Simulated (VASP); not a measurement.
OSZICAR of a VASP run on Sr:

OSZICAR:
```
       N       E                     dE             d eps       ncg     rms          rms(c)
DAV:   1     0.149190745890E+03    0.14919E+03   -0.17982E+03    36   0.559E+02
DAV:   2     0.507342654043E+02   -0.98456E+02   -0.98397E+02    71   0.686E+01
DAV:   3     0.195784277863E+01   -0.48776E+02   -0.48772E+02    38   0.103E+02
DAV:   4     0.445942171617E-01   -0.19132E+01   -0.19120E+01    40   0.298E+01
DAV:   5    -0.897819834677E-03   -0.45492E-01   -0.45485E-01    45   0.621E+00    0.397E-01
DAV:   6    -0.768869667797E-02   -0.67909E-02   -0.69158E-02    72   0.133E+00    0.385E-01
DAV:   7    -0.796560084700E-02   -0.27690E-03   -0.39001E-04    53   0.193E-01    0.131E-01
DAV:   8    -0.802769766835E-02   -0.62097E-04   -0.10456E-04    71   0.519E-02    0.981E-02
DAV:   9    -0.804335892326E-02   -0.15661E-04   -0.24572E-05    62   0.389E-02    0.560E-02
DAV:  10    -0.805829890885E-02   -0.14940E-04   -0.61601E-05    71   0.604E-02    0.145E-02
DAV:  11    -0.806737382266E-02   -0.90749E-05   -0.28754E-06    64   0.920E-03    0.134E-02
DAV:  12    -0.807469901645E-02   -0.73252E-05   -0.15407E-06    71   0.803E-03    0.587E-03
DAV:  13    -0.808203182953E-02   -0.73328E-05   -0.84824E-07    64   0.507E-03    0.113E-03
DAV:  14    -0.809074270876E-02   -0.87109E-05   -0.12797E-06    72   0.298E-03    0.184E-03
DAV:  15    -0.809812236184E-02   -0.73797E-05   -0.15594E-06    64   0.269E-03    0.967E-04
DAV:  16    -0.810147380787E-02   -0.33514E-05   -0.42093E-07    72   0.185E-03    0.369E-04
DAV:  17    -0.810379595703E-02   -0.23221E-05   -0.19062E-07    64   0.900E-04    0.545E-04
DAV:  18    -0.810582548047E-02   -0.20295E-05   -0.18928E-07    72   0.987E-04    0.119E-04
DAV:  19    -0.810725225972E-02   -0.14268E-05   -0.15460E-07    64   0.773E-04    0.423E-04
DAV:  20    -0.810787131979E-02   -0.61906E-06   -0.63532E-08    72   0.410E-04
   1 F= -.81078713E-02 E0= -.81078713E-02  d E =-.455661E-84  mag=    -0.0000
```

### Question
Which electronic solver shows in the log?

### Answer
It is blocked Davidson (ALGO = Normal, or the opening steps of other solvers). The INCAR had ALGO = Normal.

### Question
How was spin treated?

### Answer
Collinear spin (ISPIN = 2): the summary line carries one mag value, 0.00 μB in the cell.

### Question
Can the final energy be trusted as converged?

### Answer
The calculation finished and met its thresholds. It stopped with EDIFF = 1E-6, NELM = 100 (LDA (Ceperley-Alder, Perdew-Zunger), plane waves, VASP's LDA PAW potentials (set 64)).

The cell is a free atom in a box. The total moment is held at zero (NUPDOWN = 0), which fits the closed-shell 5s² ground state of Sr.
